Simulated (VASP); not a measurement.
OSZICAR of a VASP run on PbSe (rock salt):

OSZICAR:
```
       N       E                     dE             d eps       ncg     rms          rms(c)
DAV:   1     0.170861101908E+03    0.17086E+03   -0.61438E+03 14802   0.401E+02
DAV:   2     0.878955540738E+01   -0.16207E+03   -0.14587E+03 14750   0.159E+02
DAV:   3    -0.873512723890E+01   -0.17525E+02   -0.17219E+02 16696   0.493E+01
DAV:   4    -0.916899136257E+01   -0.43386E+00   -0.43336E+00 16880   0.761E+00
DAV:   5    -0.917627479445E+01   -0.72834E-02   -0.72822E-02 17728   0.102E+00    0.269E+00
DAV:   6    -0.892516956390E+01    0.25111E+00   -0.37395E-01 22578   0.234E+00    0.159E+00
DAV:   7    -0.891542874608E+01    0.97408E-02   -0.44887E-02 19942   0.561E-01    0.766E-01
DAV:   8    -0.891580181216E+01   -0.37307E-03   -0.43706E-03 16944   0.317E-01    0.715E-02
DAV:   9    -0.891587826578E+01   -0.76454E-04   -0.29440E-04 20596   0.719E-02    0.622E-02
DAV:  10    -0.891587579862E+01    0.24672E-05   -0.39412E-05 16596   0.171E-02    0.996E-03
DAV:  11    -0.891587755315E+01   -0.17545E-05   -0.83294E-06 19356   0.146E-02    0.400E-03
DAV:  12    -0.891587746336E+01    0.89791E-07   -0.86007E-07 16112   0.245E-03
   1 F= -.89158775E+01 E0= -.89158775E+01  d E =-.584559E-42
 imaginary and real dielectric function
```

Question: Which electronic solver shows in the log?

Answer: It is blocked Davidson (ALGO = Normal, or the opening steps of other solvers). The INCAR had ALGO = Normal.

Question: Can the final energy be trusted as converged?

Answer: Self-consistency was reached. It stopped with EDIFF = 1E-7, NELM = 100 (PBEsol GGA, plane waves, VASP's PBE PAW potentials (set 64)). The dielectric response may not be converged in the k-mesh: the Γ-centred 17×17×17 mesh misses the L point, where the gap of PbSe lies.

The compound is PbSe in the rock salt structure. It was relaxed first.
